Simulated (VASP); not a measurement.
# ThSb (F-43m) in VASP: notebook

Runs on ThSb. Level: PBE. Tasks: single point.

Everything below comes from runs of VASP 6.6.1. Logs are shortened: lines on timing, memory, paths and dates and some standing lists are left out, and cuts for length are marked.

**1. Starting point**

Symmetry: F-43m, No. 216, cubic system. The conventional cell has a = 7.088 Å, b = 7.088 Å, c = 7.088 Å, α = 90.00°, β = 90.00°, γ = 90.00°. Th (site symmetry -43m) has 4 Sb at 3.07 Å as nearest neighbours. Sb (site symmetry -43m) is surrounded by 4 Th at 3.07 Å.

The cell comes from a database or a generator and needn't be the stable form of this composition.

**2. Single point, PBE**

File INCAR:

```
SYSTEM = ThSb
PREC     = Accurate       ! precision mode
ENCUT    = 520            ! plane-wave cutoff, eV
EDIFF    = 1E-6           ! SCF threshold, eV
ISMEAR   = 0              ! smearing method
SIGMA    = 0.05           ! smearing width, eV
LREAL    = .FALSE.        ! projectors in reciprocal space
LASPH    = .TRUE.         ! aspherical terms in the spheres
NELM     = 60             ! most SCF steps
ALGO     = Normal         ! electronic algorithm
ISIF     = 2              ! what is computed and relaxed
LWAVE    = .FALSE.        ! write WAVECAR
LCHARG   = .FALSE.        ! write CHGCAR
GGA      = PE             ! functional
NBANDS   = 16             ! bands
```

File KPOINTS:

```
Automatic mesh
0
G
  8 8 8
  0 0 0
```

File POSCAR:

```
ThSb
1.0
    0.0000000000      3.5439835863      3.5439835863
    3.5439835863      0.0000000000      3.5439835863
    3.5439835863      3.5439835863      0.0000000000
Th Sb
1 1
Direct
    0.0000000000      0.0000000000      0.0000000000
    0.2500000000      0.2500000000      0.2500000000
```

Potentials or basis: VASP PAW PBE potentials, release 64 (Th, Sb).

On the command line:

```
$ cat potpaw_PBE.64/Th/POTCAR potpaw_PBE.64/Sb/POTCAR > POTCAR
$ mpirun -np 1 vasp_std > vasp.out
```

OUTCAR:

```text
SYSTEM = ThSb
   PREC = Accurate
   ENCUT = 520
   EDIFF = 1E-6
   ISMEAR = 0
   LREAL = .FALSE.
   LASPH = .TRUE.
   NELM = 60
   ISIF = 2
   GGA = PE

 ion  position               nearest neighbor table
   1  0.000  0.000  0.000-   2 3.07   2 3.07   2 3.07   2 3.07
   2  0.250  0.250  0.250-   1 3.07   1 3.07   1 3.07   1 3.07

  LATTYP: Found a face centered cubic cell.
 ALAT       =     7.0879671726

  Lattice vectors:

 A1 = (   0.0000000000,   3.5439835863,   3.5439835863)
 A2 = (   3.5439835863,   0.0000000000,   3.5439835863)
 A3 = (   3.5439835863,   3.5439835863,   0.0000000000)

Analysis of symmetry for initial positions (statically):
=====================================================================
 Subroutine PRICEL returns:
 Original cell was already a primitive cell.

 Routine SETGRP: Setting up the symmetry group for a
 face centered cubic supercell.

 Subroutine GETGRP returns: Found 24 space group operations
 (whereof 24 operations were pure point group operations)
 out of a pool of 48 trial point group operations.

The static configuration has the point symmetry T_d .

Analysis of symmetry for dynamics (positions and initial velocities):
=====================================================================
 Subroutine PRICEL returns:
 Original cell was already a primitive cell.

 Routine SETGRP: Setting up the symmetry group for a
 face centered cubic supercell.

 Subroutine GETGRP returns: Found 24 space group operations
 (whereof 24 operations were pure point group operations)
 out of a pool of 48 trial point group operations.

The dynamic configuration has the point symmetry T_d .

 Subroutine INISYM returns: Found 24 space group operations
 (whereof 24 operations are pure point group operations),
 and found     1 'primitive' translations

----------------------------------------------------------------------------------------

                                     Primitive cell

  volume of cell :      89.0236

  direct lattice vectors                    reciprocal lattice vectors
     0.000000000  3.543983586  3.543983586    -0.141084175  0.141084175  0.141084175
     3.543983586  0.000000000  3.543983586     0.141084175 -0.141084175  0.141084175
     3.543983586  3.543983586  0.000000000     0.141084175  0.141084175 -0.141084175

  length of vectors
     5.011949653  5.011949653  5.011949653     0.244364959  0.244364959  0.244364959

  position of ions in fractional coordinates (direct lattice)
     0.000000000  0.000000000  0.000000000
     0.250000000  0.250000000  0.250000000

  ion indices of the primitive-cell ions
   primitive index   ion index
                 1           1
                 2           2

----------------------------------------------------------------------------------------

 KPOINTS: Automatic mesh

Automatic generation of k-mesh.
 Grid dimensions read from file:
 generate k-points for:    8    8    8

 Generating k-lattice:

  Cartesian coordinates                     Fractional coordinates (reciprocal lattice)
    -0.017635522  0.017635522  0.017635522     0.125000000  0.000000000  0.000000000
     0.017635522 -0.017635522  0.017635522     0.000000000  0.125000000  0.000000000
     0.017635522  0.017635522 -0.017635522     0.000000000  0.000000000  0.125000000

  Length of vectors
     0.030545620  0.030545620  0.030545620

  Shift w.r.t. Gamma in fractional coordinates (k-lattice)
     0.000000000  0.000000000  0.000000000

 Subroutine IBZKPT returns following result:
 ===========================================

 Found     29 irreducible k-points:

 Following reciprocal coordinates:
            Coordinates               Weight
  0.000000  0.000000  0.000000      1.000000
  0.125000  0.000000  0.000000      8.000000
  0.250000  0.000000  0.000000      8.000000
  0.375000  0.000000  0.000000      8.000000
  0.500000  0.000000  0.000000      4.000000
  0.125000  0.125000  0.000000      6.000000
[... 16 lines left out ...]
  0.500000  0.250000  0.125000     48.000000
 -0.375000  0.250000  0.125000     24.000000
 [... further k-points ...]
   k-points           NKPTS =     29   k-points in BZ     NKDIM =     29   number of bands    NBANDS=     16
   number of dos      NEDOS =    301   number of ions     NIONS =      2
   total plane-waves  NPLWV =  64000
   dimension x,y,z NGX =    40 NGY =   40 NGZ =   40
   dimension x,y,z NGXF=    80 NGYF=   80 NGZF=   80
   ions per type =               1   1
   NGX,Y,Z   is equivalent  to a cutoff of  13.27, 13.27, 13.27 a.u.
   NGXF,Y,Z  is equivalent  to a cutoff of  26.54, 26.54, 26.54 a.u.
 SYSTEM =  ThSb
   PREC   = accura    normal or accurate (medium, high low for compatibility)
   ISTART =      0    job   : 0-new  1-cont  2-samecut
   ICHARG =      2    charge: 1-file 2-atom 10-const
   ISPIN  =      1    spin polarized calculation?
   LNONCOLLINEAR =      F non collinear calculations
   LSORBIT =      F    spin-orbit coupling
   LASPH  =      T    aspherical Exc in radial PAW
   ENCUT  =  520.0 eV  38.22 Ry    6.18 a.u.   9.32  9.32  9.32*2*pi/ulx,y,z
   NELM   =     60;   NELMIN=  2; NELMDL= -5     # of ELM steps
   EDIFF  = 0.1E-05   stopping-criterion for ELM
   LREAL  =      F    real-space projection
[... 7 lines left out ...]
   TEBEG  =    0.0;   TEEND  =   0.0 temperature during run
   PSTRESS=    0.0 pullay stress
   NELECT =      17.0000    total number of electrons
   NUPDOWN=      -1.0000    fix difference up-down
   EMIN   =  10.00;   EMAX   =-10.00  energy-range for DOS
   EFERMI =   0.00;   METHOD = LEGACY
   ISMEAR =     0;   SIGMA  =   0.05  broadening in eV -4-tet -1-fermi 0-gaus
   EFERMI_NEDOS =   21; number of points for ismear=-14 and -15
   IALGO  =     38    algorithm
   IMIX   =      4    mixing-type and parameters
     AMIX     =   0.40;   BMIX     =  1.00
     AMIX_MAG =   1.60;   BMIX_MAG =  1.00
  volume/ion in A,a.u.               =      44.51       300.38
  Fermi-wavevector in a.u.,A,eV,Ry     =   0.942735  1.781510 12.092157  0.888748
  Thomas-Fermi vector in A             =   2.070373
   LORBIT       =      0    0 simple, 1 ext, 2 COOP (PROOUT), +10 PAW based schemes
   GGA     = PE    functional components
   LHFCALC =     F    Hartree Fock is set to
   AEXX    =    0.0000 exact exchange contribution
   IVDW    =     0    specifies the selected vdW correction
   LEPSILON=     F    determine dielectric tensor
   LRPA    =     F    only Hartree local field effects (RPA)
 non-spin polarized calculation
 Gauss-broadening in eV      SIGMA  =   0.05
  energy-cutoff  :      520.00
  volume of cell :       89.02
 maximum number of plane-waves:      2421
 NGX is ok and might be reduce to    40
   NGX = 19   NGY = 19   NGZ = 19

 number of electron      16.9999999 magnetization

 Free energy of the ion-electron system (eV)
  ---------------------------------------------------
  ext. energy  EPLUGINS =         0.00000000
  ---------------------------------------------------
  free energy    TOTEN  =       -11.70799821 eV

  energy without entropy =      -11.70591165  energy(sigma->0) =      -11.70695493

 E-fermi :   4.5754     XC(G=0):  -8.4840

 val. band max:        4.5663759978   @ k =  -0.3750   0.2500   0.1250
 cond. band min:       4.5782001869   @ k =   0.1250   0.0000   0.0000
 fundamental gap:      0.0118241891
 Fermi energy:         4.5754148025

 k-point     1 :       0.0000    0.0000    0.0000
  band No.  band energies     occupation
      1     -36.3528      2.00000
      2     -14.1446      2.00000
      3     -14.1446      2.00000
      4     -14.1446      2.00000
      5      -5.1264      2.00000
      6       1.7990      2.00000
[... 8 lines left out ...]
     15       5.7261      0.00000
     16       5.7261      0.00000

 k-point     2 :       0.1250    0.0000    0.0000
  band No.  band energies     occupation
      1     -36.3524      2.00000
      2     -14.1701      2.00000
      3     -14.1479      2.00000
      4     -14.1479      2.00000
      5      -5.0303      2.00000
      6       1.6456      2.00000
[... 8 lines left out ...]
     15       5.7280      0.00000
     16       5.7823      0.00000

 k-point     3 :       0.2500    0.0000    0.0000
  band No.  band energies     occupation
      1     -36.3513      2.00000
      2     -14.2303      2.00000
      3     -14.1558      2.00000
      4     -14.1558      2.00000
      5      -4.7991      2.00000
      6       1.4595      2.00000
[... 8 lines left out ...]
     15       5.7324      0.00000
     16       5.8907      0.00000

 k-point     4 :       0.3750    0.0000    0.0000
  band No.  band energies     occupation
      1     -36.3503      2.00000
      2     -14.2889      2.00000
      3     -14.1636      2.00000
      4     -14.1636      2.00000
      5      -4.5709      2.00000
      6       1.4842      2.00000
[... 8 lines left out ...]
     15       5.7368      0.00000
     16       6.0081      0.00000
[... 324 lines left out ...]
 k-point    22 :       0.3750    0.2500    0.1250
  band No.  band energies     occupation
      1     -36.3505      2.00000
      2     -14.2518      2.00000
      3     -14.1810      2.00000
      4     -14.1652      2.00000
      5      -4.6201      2.00000
      6       1.2589      2.00000
[... 8 lines left out ...]
     15       5.7789      0.00000
     16       5.8165      0.00000

 k-point    23 :       0.5000    0.2500    0.1250
  band No.  band energies     occupation
      1     -36.3497      2.00000
      2     -14.2869      2.00000
      3     -14.1968      2.00000
      4     -14.1738      2.00000
      5      -4.4306      2.00000
      6       1.3856      2.00000
[... 8 lines left out ...]
     15       5.7868      0.00000
     16       5.8732      0.00000

 k-point    24 :      -0.3750    0.2500    0.1250
  band No.  band energies     occupation
      1     -36.3493      2.00000
      2     -14.3015      2.00000
      3     -14.2022      2.00000
      4     -14.1783      2.00000
      5      -4.3528      2.00000
      6       1.5605      2.00000
[... 8 lines left out ...]
     15       5.7877      0.00000
     16       5.9177      0.00000

 [... further k-points ...]

------------------------ aborting loop because EDIFF is reached ----------------------------------------

  FORCE on cell =-STRESS in cart. coord.  units (eV):
  Direction    XX          YY          ZZ          XY          YZ          ZX
  --------------------------------------------------------------------------------------
  -------------------------------------------------------------------------------------
  Total       -0.0674357     -0.0674357     -0.0674357      0.0000000     -0.0000000      0.0000000
  in kB       -1.2136553     -1.2136553     -1.2136553      0.0000000     -0.0000000      0.0000000
  external PRESSURE =      -1.2136553 kB  Pullay stress =       0.0000000 kB

 VOLUME and BASIS-vectors are now :
 -----------------------------------------------------------------------------
  energy-cutoff  :      520.00
  volume of cell :       89.02
      direct lattice vectors                 reciprocal lattice vectors
     0.000000000  3.543983586  3.543983586    -0.141084175  0.141084175  0.141084175
     3.543983586  0.000000000  3.543983586     0.141084175 -0.141084175  0.141084175
     3.543983586  3.543983586  0.000000000     0.141084175  0.141084175 -0.141084175

 POSITION                                       TOTAL-FORCE (eV/Angst)
 -----------------------------------------------------------------------------------
      0.00000      0.00000      0.00000        -0.000000     -0.000000     -0.000000
      1.77199      1.77199      1.77199         0.000000      0.000000      0.000000
 -----------------------------------------------------------------------------------
    total drift:                                0.000000      0.000000      0.000000

  FREE ENERGIE OF THE ION-ELECTRON SYSTEM (eV)
  ---------------------------------------------------
  free  energy   TOTEN  =       -11.7079982082 eV

  energy  without entropy=      -11.7059116515  energy(sigma->0) =      -11.70695493
```

It took 45 s on 1 thread of Intel Xeon Platinum 8488C (Sapphire Rapids), shared host; peak memory 0.27 GiB.

What came out:

* Free energy: -11.7080 eV
* Pressure: -0.1 GPa
* Band gap on the k mesh: none (metal or under the smearing width)

Caveat: spin-orbit coupling is left out, which moves the levels of the heavy elements.

**3. Single point, PBE**

This run uses another cell than the first one, of 51.65 Å³/atom, 1.160 times its volume.

File INCAR:

```
SYSTEM = ThSb
ALGO = Normal
EDIFF = 1E-7
ENCUT = 520
GGA = PE
ISIF = 2
ISMEAR = 0
LASPH = .True.
LCHARG = .True.
LELF = .True.
LREAL = .False.
LVHAR = .True.
LWAVE = .False.
NBANDS = 16
NELM = 80
PREC = Accurate
SIGMA = 0.05
```

File KPOINTS:

```
k-points
0
Gamma
  4 4 4
  0 0 0
```

File POSCAR:

```
ThSb
1.0
    0.0000000000      3.7240961547      3.7240961547
    3.7240961547      0.0000000000      3.7240961547
    3.7240961547      3.7240961547      0.0000000000
Th Sb
1 1
Direct
    0.0000000000      0.0000000000      0.0000000000
    0.2500000000      0.2500000000      0.2500000000
```

Potentials or basis: VASP PAW PBE potentials, release 64 (Th, Sb).

On the command line:

```
$ cat potpaw_PBE.64/Th/POTCAR potpaw_PBE.64/Sb/POTCAR > POTCAR
$ mpirun -np 1 vasp_std > vasp.out
```

It took 32 s on 1 thread of Intel Xeon Platinum 8488C (Sapphire Rapids), shared host; peak memory 0.24 GiB.

The run converged. Its results:

| Quantity | Value |
| --- | --- |
| Free energy | -11.4229 eV |
| Pressure | -5.0 GPa |
| Band gap on the k mesh | none (metal or under the smearing width) |

Levels at points of the mesh, in eV from the Fermi level:
| k point | band 6 | band 7 | band 8 | band 9 | band 10 | band 11 | band 12 | band 13 |
| --- | --- | --- | --- | --- | --- | --- | --- | --- |
| (0.00, 0.00, 0.00) | -2.48 | -2.48 | -2.48 | -0.31 | 0.66 | 0.66 | 0.66 | 0.81 |
| (0.50, 0.00, 0.00) | -2.85 | -2.18 | -2.18 | 0.36 | 0.47 | 0.52 | 0.52 | 0.77 |
| (0.50, 0.50, 0.00) | -3.34 | -1.60 | -1.60 | -0.19 | 0.38 | 0.59 | 0.66 | 0.66 |

Caveat: the k mesh is coarse (spacing up to 0.37 Å⁻¹), so the values aren't converged; spin-orbit coupling is left out, which moves the levels of the heavy elements.

**4. Single point, PBE**

This run uses another cell than the first one, of 44.42 Å³/atom, 0.998 times its volume.

File INCAR:

```
  PREC = Accurate
  ENCUT = 520
  EDIFF = 1E-6
  ISMEAR = 0
  SIGMA = 0.05
  LREAL = F
  LASPH = T
  NELM = 100
  ALGO = Fast
  ISIF = 2
  LWAVE = F
  LCHARG = F
  GGA = PE
  NBANDS = 16
```

File KPOINTS:

```
Automatic mesh
0
Gamma
  8 8 8
```

File POSCAR:

```
ThSb
1.0
    0.0000000000      3.5415623774      3.5415623774
    3.5415623774      0.0000000000      3.5415623774
    3.5415623774      3.5415623774      0.0000000000
Th Sb
1 1
Direct
    0.0000000000      0.0000000000      0.0000000000
    0.2500000000      0.2500000000      0.2500000000
```

On the command line:

```
$ cat potpaw_PBE.64/Th/POTCAR potpaw_PBE.64/Sb/POTCAR > POTCAR
$ mpirun -np 1 vasp_std > vasp.out
```

Wall time 77 s (1 thread of Intel Xeon Platinum 8488C (Sapphire Rapids), shared host); peak memory 0.28 GiB.

Results (log left out):

* Free energy: -11.7080 eV
* Pressure: 0.0 GPa
* Band gap on the k mesh: none (metal or under the smearing width)

Levels at points of the mesh, in eV from the Fermi level:
| k point | band 7 | band 8 | band 9 | band 10 | band 11 | band 12 |
| --- | --- | --- | --- | --- | --- | --- |
| (0.00, 0.00, 0.00) | -2.78 | -2.78 | -0.26 | 0.91 | 0.91 | 0.91 |
| (0.50, 0.00, 0.00) | -2.40 | -2.40 | 0.47 | 0.61 | 0.68 | 0.68 |
| (0.50, 0.50, 0.00) | -1.61 | -1.61 | -0.30 | 0.52 | 0.82 | 0.91 |

Caveat: spin-orbit coupling is left out, which moves the levels of the heavy elements.

**5. Summary**

```tsv
cell	k mesh	mesh quality	gap on the mesh (eV)	pressure (GPa)
F-43m, 44.51 Å³/atom	8 × 8 × 8	not flagged	none	-0.1
F-43m, 51.65 Å³/atom	4 × 4 × 4	coarse	none	-5.0
F-43m, 44.42 Å³/atom	8 × 8 × 8	not flagged	none	0.0
```

Alike in all rows: task single point; level PBE; potentials or basis VASP PAW PBE potentials, release 64 (Th, Sb); no spin polarisation; cutoff (eV) 520; smearing gaussian 0.05 eV.

Caveats: some runs use coarse meshes; spin-orbit coupling is left out, which moves the levels of the heavy elements.

Absolute energies hang on the potentials; compare differences alone.
